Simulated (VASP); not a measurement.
A convergence study with VASP on Br (space group no. 64 when undisturbed): a few settings are varied, all else stays as given below, so the limit is that of these other settings. One atom is moved off its site, so that forces are finite.

```
Br
1.0
    2.23328    -3.32499     0.00000
    2.23328     3.32499     0.00000
    0.00000     0.00000     8.69384
Br
4
Direct
  0.86100   0.86100   0.89475
  0.63900   0.63900   0.38900
  0.36100   0.36100   0.61100
  0.13900   0.13900   0.11100
```

The numbers are results of PBE GGA, VASP's PBE PAW potentials (set 64) (plane waves; VASP), not measurements. The last row used: 300 eV cut-off, 7×7×3 Γ-centred mesh, Fermi-Dirac smearing of 0.020 eV, potentials Br.

Gaps are read on the run's mesh, which can miss a band edge.

```json
[
 {"setting": "EDIFF = 1E-01", "E (eV/atom)": "-1.5814", "pressure (GPa)": "2.80", "largest force (eV/Å)": "1.473", "gap on the mesh (eV)": "1.818", "irreducible k-points": "44"},
 {"setting": "EDIFF = 1E-02", "E (eV/atom)": "-1.5789", "pressure (GPa)": "2.75", "largest force (eV/Å)": "1.442", "gap on the mesh (eV)": "1.889", "irreducible k-points": "44"},
 {"setting": "EDIFF = 1E-03", "E (eV/atom)": "-1.5789", "pressure (GPa)": "2.78", "largest force (eV/Å)": "1.496", "gap on the mesh (eV)": "1.888", "irreducible k-points": "44"},
 {"setting": "EDIFF = 1E-04", "E (eV/atom)": "-1.5789", "pressure (GPa)": "2.83", "largest force (eV/Å)": "1.493", "gap on the mesh (eV)": "1.888", "irreducible k-points": "44"},
 {"setting": "EDIFF = 1E-05", "E (eV/atom)": "-1.5789", "pressure (GPa)": "2.82", "largest force (eV/Å)": "1.488", "gap on the mesh (eV)": "1.888", "irreducible k-points": "44"},
 {"setting": "EDIFF = 1E-06", "E (eV/atom)": "-1.5789", "pressure (GPa)": "2.82", "largest force (eV/Å)": "1.490", "gap on the mesh (eV)": "1.887", "irreducible k-points": "44"},
 {"setting": "EDIFF = 1E-07", "E (eV/atom)": "-1.5789", "pressure (GPa)": "2.82", "largest force (eV/Å)": "1.489", "gap on the mesh (eV)": "1.887", "irreducible k-points": "44"},
 {"setting": "EDIFF = 1E-08", "E (eV/atom)": "-1.5789", "pressure (GPa)": "2.82", "largest force (eV/Å)": "1.489", "gap on the mesh (eV)": "1.887", "irreducible k-points": "44"},
 {"setting": "EDIFF = 1E-10", "E (eV/atom)": "-1.5789", "pressure (GPa)": "2.82", "largest force (eV/Å)": "1.489", "gap on the mesh (eV)": "1.887", "irreducible k-points": "44"},
 {"setting": "EDIFF = 1E-12", "E (eV/atom)": "-1.5789", "pressure (GPa)": "2.82", "largest force (eV/Å)": "1.489", "gap on the mesh (eV)": "1.887", "irreducible k-points": "44"}
]
```

Left out are rungs that failed or repeat a setting and relaxations that didn't move; long series are thinned to 24 rows.

The structure is a typed Br crystal (space group no. 64). The cell was not relaxed at this level, it is distorted from the ideal structure.
